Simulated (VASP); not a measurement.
Given:

```yaml
crystal:
  lattice:
    - [0.00000, 2.36678, 2.36678]
    - [2.36678, 0.00000, 2.36678]
    - [2.36678, 2.36678, 0.00000]
  atoms:
    - { symbol: Zr, position: [0.00000, 0.00000, 0.00000] }
    - { symbol: N, position: [0.50000, 0.50000, 0.50000] }
```

Level of theory: PBE GGA, VASP's PBE PAW potentials (set 64) (plane waves; VASP 6.6.1). Numerical set-up: 600 eV cut-off, 12×12×12 Γ-centred mesh, first-order Methfessel-Paxton smearing of 0.10 eV, potentials Zr_sv N.

### Question
Give the stress tensor in GPa (positive for a compressed cell).

### Answer

```
-18.34    0.00    0.00
  0.00  -18.34    0.00
  0.00    0.00  -18.34
```
The pressure is its mean diagonal, -18.34 GPa.

The compound is ZrN in the rock salt structure. This cell was strained or had an atom moved on purpose. The electron count is odd and the run is not spin-polarised, which forces a metal.
